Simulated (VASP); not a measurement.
OSZICAR of a VASP run on Sn$_{24}$O$_{47}$:

**OSZICAR**
```
...
RMM:   5    -0.443364272531E+03   -0.27695E-03   -0.40364E-03   534   0.976E-02    0.403E-02
RMM:   6    -0.443364297084E+03   -0.24553E-04   -0.38893E-04   483   0.368E-02    0.228E-02
RMM:   7    -0.443364306475E+03   -0.93902E-05   -0.10378E-04   442   0.180E-02    0.569E-03
RMM:   8    -0.443364307763E+03   -0.12889E-05   -0.20882E-05   285   0.794E-03
   8 F= -.44336431E+03 E0= -.44336431E+03  d E =-.462303E-01
       N       E                     dE             d eps       ncg     rms          rms(c)
DAV:   1    -0.443364307804E+03   -0.13298E-05   -0.27889E-03   498   0.129E-01    0.893E-03
RMM:   2    -0.443364312407E+03   -0.46031E-05   -0.59244E-05   358   0.173E-02    0.420E-03
RMM:   3    -0.443364312263E+03    0.14420E-06   -0.45247E-06   266   0.513E-03    0.286E-03
RMM:   4    -0.443364311917E+03    0.34627E-06   -0.15919E-06   248   0.259E-03
   9 F= -.44336431E+03 E0= -.44336431E+03  d E =-.462344E-01
       N       E                     dE             d eps       ncg     rms          rms(c)
DAV:   1    -0.443368855057E+03   -0.45428E-02   -0.11222E+01   462   0.822E+00    0.566E-01
RMM:   2    -0.443388079287E+03   -0.19224E-01   -0.23000E-01   456   0.109E+00    0.245E-01
RMM:   3    -0.443388418078E+03   -0.33879E-03   -0.19155E-02   465   0.325E-01    0.162E-01
RMM:   4    -0.443387985164E+03    0.43291E-03   -0.69857E-03   458   0.162E-01    0.377E-02
RMM:   5    -0.443388134822E+03   -0.14966E-03   -0.18334E-03   538   0.624E-02    0.243E-02
RMM:   6    -0.443388147175E+03   -0.12353E-04   -0.14160E-04   456   0.228E-02    0.144E-02
RMM:   7    -0.443388151689E+03   -0.45134E-05   -0.39558E-05   339   0.111E-02
  10 F= -.44338815E+03 E0= -.44338815E+03  d E =-.238398E-01
       N       E                     dE             d eps       ncg     rms          rms(c)
DAV:   1    -0.443388182530E+03   -0.35354E-04   -0.21611E-01   516   0.114E+00    0.784E-02
RMM:   2    -0.443388551708E+03   -0.36918E-03   -0.44071E-03   456   0.151E-01    0.337E-02
RMM:   3    -0.443388560749E+03   -0.90404E-05   -0.38796E-04   470   0.453E-02    0.223E-02
RMM:   4    -0.443388553749E+03    0.69999E-05   -0.13389E-04   435   0.225E-02    0.529E-03
RMM:   5    -0.443388555987E+03   -0.22385E-05   -0.28588E-05   299   0.863E-03
  11 F= -.44338856E+03 E0= -.44338856E+03  d E =-.242441E-01
       N       E                     dE             d eps       ncg     rms          rms(c)
DAV:   1    -0.443389640209E+03   -0.10865E-02   -0.55782E+00   456   0.581E+00    0.401E-01
RMM:   2    -0.443398992501E+03   -0.93523E-02   -0.11334E-01   457   0.777E-01    0.173E-01
RMM:   3    -0.443399101277E+03   -0.10878E-03   -0.88108E-03   461   0.228E-01    0.113E-01
RMM:   4    -0.443398875919E+03    0.22536E-03   -0.30728E-03   458   0.110E-01    0.250E-02
RMM:   5    -0.443398945259E+03   -0.69340E-04   -0.77593E-04   538   0.425E-02    0.164E-02
RMM:   6    -0.443398950552E+03   -0.52934E-05   -0.66309E-05   382   0.158E-02
  12 F= -.44339895E+03 E0= -.44339895E+03  d E =-.103946E-01
       N       E                     dE             d eps       ncg     rms          rms(c)
DAV:   1    -0.443398961975E+03   -0.16716E-04   -0.76503E-03   516   0.216E-01    0.149E-02
RMM:   2    -0.443398975335E+03   -0.13361E-04   -0.17083E-04   454   0.299E-02    0.696E-03
RMM:   3    -0.443398975281E+03    0.54191E-07   -0.15187E-05   269   0.904E-03    0.453E-03
RMM:   4    -0.443398974887E+03    0.39385E-06   -0.50200E-06   265   0.435E-03
  13 F= -.44339897E+03 E0= -.44339897E+03  d E =-.104189E-01
       N       E                     dE             d eps       ncg     rms          rms(c)
DAV:   1    -0.443398915665E+03    0.59616E-04   -0.28314E+00   456   0.413E+00    0.278E-01
RMM:   2    -0.443403904175E+03   -0.49885E-02   -0.56757E-02   456   0.546E-01    0.113E-01
RMM:   3    -0.443404100602E+03   -0.19643E-03   -0.46124E-03   468   0.160E-01    0.742E-02
RMM:   4    -0.443404037468E+03    0.63134E-04   -0.12885E-03   457   0.725E-02    0.145E-02
RMM:   5    -0.443404072788E+03   -0.35320E-04   -0.36715E-04   527   0.284E-02    0.985E-03
RMM:   6    -0.443404075125E+03   -0.23366E-05   -0.24026E-05   292   0.999E-03
  14 F= -.44340408E+03 E0= -.44340408E+03  d E =-.510024E-02
       N       E                     dE             d eps       ncg     rms          rms(c)
DAV:   1    -0.443404005255E+03    0.67533E-04   -0.18371E-01   480   0.105E+00    0.705E-02
RMM:   2    -0.443404330760E+03   -0.32551E-03   -0.37135E-03   456   0.140E-01    0.292E-02
RMM:   3    -0.443404343099E+03   -0.12338E-04   -0.30553E-04   469   0.408E-02    0.191E-02
RMM:   4    -0.443404339044E+03    0.40546E-05   -0.88800E-05   414   0.186E-02
  15 F= -.44340434E+03 E0= -.44340434E+03  d E =-.536416E-02
       N       E                     dE             d eps       ncg     rms          rms(c)
DAV:   1    -0.443402624175E+03    0.17189E-02   -0.25374E+00   465   0.391E+00    0.262E-01
RMM:   2    -0.443407177298E+03   -0.45531E-02   -0.50953E-02   456   0.512E-01    0.104E-01
RMM:   3    -0.443407375208E+03   -0.19791E-03   -0.41562E-03   467   0.150E-01    0.679E-02
RMM:   4    -0.443407336948E+03    0.38260E-04   -0.12065E-03   464   0.679E-02    0.135E-02
RMM:   5    -0.443407366593E+03   -0.29644E-04   -0.30986E-04   517   0.264E-02    0.920E-03
RMM:   6    -0.443407368572E+03   -0.19791E-05   -0.20762E-05   279   0.942E-03
  16 F= -.44340737E+03 E0= -.44340737E+03  d E =-.302953E-02
       N       E                     dE             d eps       ncg     rms          rms(c)
DAV:   1    -0.443407356663E+03    0.99301E-05   -0.27049E-02   552   0.403E-01    0.266E-02
RMM:   2    -0.443407405574E+03   -0.48912E-04   -0.55183E-04   456   0.529E-02    0.111E-02
RMM:   3    -0.443407407528E+03   -0.19534E-05   -0.47645E-05   350   0.156E-02    0.724E-03
RMM:   4    -0.443407406921E+03    0.60708E-06   -0.12705E-05   270   0.703E-03
  17 F= -.44340741E+03 E0= -.44340741E+03  d E =-.306788E-02
       N       E                     dE             d eps       ncg     rms          rms(c)
DAV:   1    -0.443406569313E+03    0.83821E-03   -0.12403E+00   474   0.272E+00    0.189E-01
RMM:   2    -0.443408781453E+03   -0.22121E-02   -0.24966E-02   456   0.357E-01    0.738E-02
RMM:   3    -0.443408867758E+03   -0.86306E-04   -0.19519E-03   465   0.104E-01    0.476E-02
RMM:   4    -0.443408842588E+03    0.25171E-04   -0.58722E-04   460   0.477E-02    0.984E-03
RMM:   5    -0.443408857527E+03   -0.14939E-04   -0.16213E-04   456   0.188E-02    0.668E-03
RMM:   6    -0.443408858408E+03   -0.88090E-06   -0.10883E-05   267   0.670E-03
  18 F= -.44340886E+03 E0= -.44340886E+03  d E =-.145149E-02
       N       E                     dE             d eps       ncg     rms          rms(c)
DAV:   1    -0.443408857835E+03   -0.30811E-06   -0.35162E-03   543   0.145E-01    0.988E-03
RMM:   2    -0.443408864415E+03   -0.65803E-05   -0.74299E-05   401   0.193E-02    0.414E-03
RMM:   3    -0.443408864671E+03   -0.25591E-06   -0.63832E-06   260   0.579E-03    0.268E-03
RMM:   4    -0.443408864627E+03    0.44500E-07   -0.18559E-06   244   0.269E-03
  19 F= -.44340886E+03 E0= -.44340886E+03  d E =-.145771E-02
       N       E                     dE             d eps       ncg     rms          rms(c)
DAV:   1    -0.443408094797E+03    0.76987E-03   -0.87017E-01   474   0.228E+00    0.157E-01
RMM:   2    -0.443409645870E+03   -0.15511E-02   -0.17398E-02   456   0.297E-01    0.623E-02
RMM:   3    -0.443409709305E+03   -0.63435E-04   -0.13631E-03   464   0.866E-02    0.400E-02
RMM:   4    -0.443409694347E+03    0.14958E-04   -0.41167E-04   460   0.400E-02    0.869E-03
RMM:   5    -0.443409704259E+03   -0.99115E-05   -0.11110E-04   406   0.157E-02    0.542E-03
RMM:   6    -0.443409705070E+03   -0.81104E-06   -0.86477E-06   267   0.581E-03
  20 F= -.44340971E+03 E0= -.44340971E+03  d E =-.840443E-03
       N       E                     dE             d eps       ncg     rms          rms(c)
DAV:   1    -0.443409704126E+03    0.13263E-06   -0.81299E-04   525   0.693E-02    0.499E-03
RMM:   2    -0.443409705465E+03   -0.13393E-05   -0.15440E-05   260   0.901E-03    0.189E-03
RMM:   3    -0.443409705506E+03   -0.40320E-07   -0.10102E-06   213   0.252E-03    0.119E-03
RMM:   4    -0.443409705442E+03    0.63341E-07   -0.96268E-08    77   0.128E-03
  21 F= -.44340971E+03 E0= -.44340971E+03  d E =-.840816E-03
       N       E                     dE             d eps       ncg     rms          rms(c)
DAV:   1    -0.443409267990E+03    0.43752E-03   -0.41555E-01   471   0.159E+00    0.110E-01
RMM:   2    -0.443410034490E+03   -0.76650E-03   -0.87247E-03   456   0.213E-01    0.443E-02
RMM:   3    -0.443410058222E+03   -0.23732E-04   -0.66372E-04   460   0.617E-02    0.292E-02
RMM:   4    -0.443410046429E+03    0.11793E-04   -0.21315E-04   458   0.290E-02    0.619E-03
RMM:   5    -0.443410051245E+03   -0.48157E-05   -0.55189E-05   349   0.114E-02
  22 F= -.44341005E+03 E0= -.44341005E+03  d E =-.345802E-03
       N       E                     dE             d eps       ncg     rms          rms(c)
DAV:   1    -0.443410042171E+03    0.42581E-05   -0.12060E-02   507   0.270E-01    0.185E-02
RMM:   2    -0.443410063445E+03   -0.21274E-04   -0.24457E-04   456   0.356E-02    0.763E-03
RMM:   3    -0.443410063776E+03   -0.33128E-06   -0.17168E-05   275   0.100E-02    0.497E-03
RMM:   4    -0.443410063239E+03    0.53681E-06   -0.45483E-06   255   0.448E-03
  23 F= -.44341006E+03 E0= -.44341006E+03  d E =-.357797E-03
```

Task: Which electronic solver shows in the log?

Result: Both blocked Davidson (DAV) and RMM-DIIS (RMM) show: each ionic step opens with Davidson and goes on with RMM-DIIS. The INCAR had ALGO = Fast.

Task: Can the final energy be trusted as converged?

Result: Self-consistency was reached. It stopped with EDIFF = 1E-5, NELM = 100, NSW = 60 and EDIFFG = -0.03 after 23 ionic steps (PBE GGA, plane waves, VASP's PBE PAW potentials (set 64)).  The supercell is sampled at Γ alone, which is coarse: total energies, pressure and levels can be off, energies of defects by several tenths of an eV.

The cell is a supercell of rutile SnO$_2$ with one neutral oxygen vacancy, relaxed at fixed lattice vectors. The run is not spin-polarised, so no state with unpaired spins was tried.
